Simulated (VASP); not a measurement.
Method: LDA (Ceperley-Alder, Perdew-Zunger), VASP's LDA PAW potentials (set 64) (plane waves; VASP).

A VASP calculation is set up with these files.

**POSCAR**
```
Rb
1.0
 -1.6552828346   1.6552828346   1.6552828346
  1.6552828346  -1.6552828346   1.6552828346
  1.6552828346   1.6552828346  -1.6552828346
Rb
1
Direct
  1.0000000000   1.0000000000   1.0000000000
```

### KPOINTS
```
Automatic mesh
0
Gamma
15 15 15
0 0 0
```

### INCAR
```
EDIFF = 1E-6   ! SCF stop (eV)
LASPH = .TRUE.
LWAVE = .FALSE.
PREC = Accurate
ISIF = 3   ! ions, shape and volume
PSTRESS = 450
ISMEAR = 1   ! Methfessel-Paxton
EDIFFG = -0.02
NELM = 100
ALGO = Normal   ! blocked Davidson
LMAXMIX = 4   ! l cut-off of mixed one-centre charges
ENCUT = 500   ! plane-wave cut-off (eV)
SYSTEM = Rb
NSW = 40   ! most ionic steps
IBRION = 2
LREAL = .FALSE.
SIGMA = 0.1   ! width (eV)
LCHARG = .FALSE.
```

POTCAR, in this order: Rb_sv (LDA.64 set). Program: vasp_std.

Output

### OUTCAR
```
 ion  position               nearest neighbor table
   1  0.000  0.000  0.000-
  LATTYP: Found a body centered cubic cell.
 ALAT       =     3.3105656692
 Subroutine PRICEL returns:
 Original cell was already a primitive cell.
 Subroutine GETGRP returns: Found 48 space group operations
The static configuration has the point symmetry O_h .
The dynamic configuration has the point symmetry O_h .
 Subroutine INISYM returns: Found 48 space group operations
 Subroutine IBZKPT returns following result:
 Found    120 irreducible k-points:

 Following reciprocal coordinates:
            Coordinates               Weight
  0.000000  0.000000  0.000000      1.000000
  0.066667  0.000000  0.000000     12.000000
  0.133333  0.000000  0.000000     12.000000
  0.200000  0.000000  0.000000     12.000000
  0.266667  0.000000  0.000000     12.000000
  0.333333  0.000000  0.000000     12.000000
  0.400000  0.000000  0.000000     12.000000
  0.466667  0.000000  0.000000     12.000000
  0.066667  0.066667  0.000000     24.000000
  0.133333  0.066667 -0.000000     48.000000
  0.200000  0.066667  0.000000     48.000000
  0.266667  0.066667 -0.000000     48.000000
  0.333333  0.066667  0.000000     48.000000
  0.400000  0.066667  0.000000     48.000000
  0.466667  0.066667  0.000000     24.000000
  0.133333  0.133333  0.000000     24.000000
  0.200000  0.133333  0.000000     48.000000
  0.266667  0.133333 -0.000000     48.000000
  0.333333  0.133333  0.000000     48.000000
  0.400000  0.133333  0.000000     48.000000
  0.200000  0.200000  0.000000     24.000000
  0.266667  0.200000  0.000000     48.000000
  0.333333  0.200000  0.000000     48.000000
  0.400000  0.200000  0.000000     24.000000
  0.266667  0.266667  0.000000     24.000000
...
```

**OSZICAR**
```
       N       E                     dE             d eps       ncg     rms          rms(c)
DAV:   1     0.272707454992E+02    0.27271E+02   -0.50934E+03  1936   0.102E+03
DAV:   2     0.207231000621E+01   -0.25198E+02   -0.24840E+02  2712   0.143E+02
DAV:   3     0.182503341717E+01   -0.24728E+00   -0.24219E+00  2272   0.155E+01
DAV:   4     0.182297455904E+01   -0.20589E-02   -0.20583E-02  3016   0.883E-01
DAV:   5     0.182296728593E+01   -0.72731E-05   -0.72729E-05  2312   0.311E-02    0.920E+00
DAV:   6     0.190225026677E+01    0.79283E-01   -0.11521E-01  2584   0.236E+00    0.526E+00
DAV:   7     0.191875228725E+01    0.16502E-01   -0.10346E-01  2864   0.217E+00    0.761E-01
DAV:   8     0.191902342264E+01    0.27114E-03   -0.60939E-03  2000   0.714E-01    0.606E-02
DAV:   9     0.191908350492E+01    0.60082E-04   -0.29944E-04  2352   0.158E-01    0.293E-02
DAV:  10     0.191908261492E+01   -0.89000E-06   -0.42036E-06  2624   0.275E-02
   1 F= 0.70144858E+01 E0= 0.70148317E+01  d E =0.701449E+01
```

**OUTCAR**
```
------------------------ aborting loop because EDIFF is reached ----------------------------------------
  FORCE on cell =-STRESS in cart. coord.  units (eV):
  Direction    XX          YY          ZZ          XY          YZ          ZX
  --------------------------------------------------------------------------------------
  Total        5.0802871      5.0802871      5.0802871      0.0000000      0.0000000     -0.0000000
  in kB      448.6650175    448.6650175    448.6650175      0.0000000      0.0000000     -0.0000000
  external PRESSURE =      -1.3349825 kB  Pullay stress =     450.0000000 kB
  volume of cell :       18.14
      direct lattice vectors                 reciprocal lattice vectors
    -1.655282835  1.655282835  1.655282835     0.000000000  0.302063182  0.302063182
     1.655282835 -1.655282835  1.655282835     0.302063182  0.000000000  0.302063182
     1.655282835  1.655282835 -1.655282835     0.302063182  0.302063182  0.000000000
 POSITION                                       TOTAL-FORCE (eV/Angst)
 -----------------------------------------------------------------------------------
      0.00000      0.00000      0.00000         0.000000     -0.000000      0.000000
 -----------------------------------------------------------------------------------
    total drift:                                0.000000      0.000000     -0.000000
  FREE ENERGIE OF THE ION-ELECTRON SYSTEM (eV)
  ---------------------------------------------------
  free  energy   TOTEN  =         1.9190826149 eV

  energy  without entropy=        1.9201203517  energy(sigma->0) =        1.91942853
  enthalpy is  TOTEN    =         7.0144858320 eV   P V=        5.0954032171

 reached required accuracy - stopping structural energy minimisation
```
(Selected blocks of OUTCAR.)

The crystal is Rb held in the bcc structure by symmetry, a hypothetical phase here: real rubidium leaves bcc for other structures well below this pressure. It was relaxed first under an external pressure of 45 GPa.
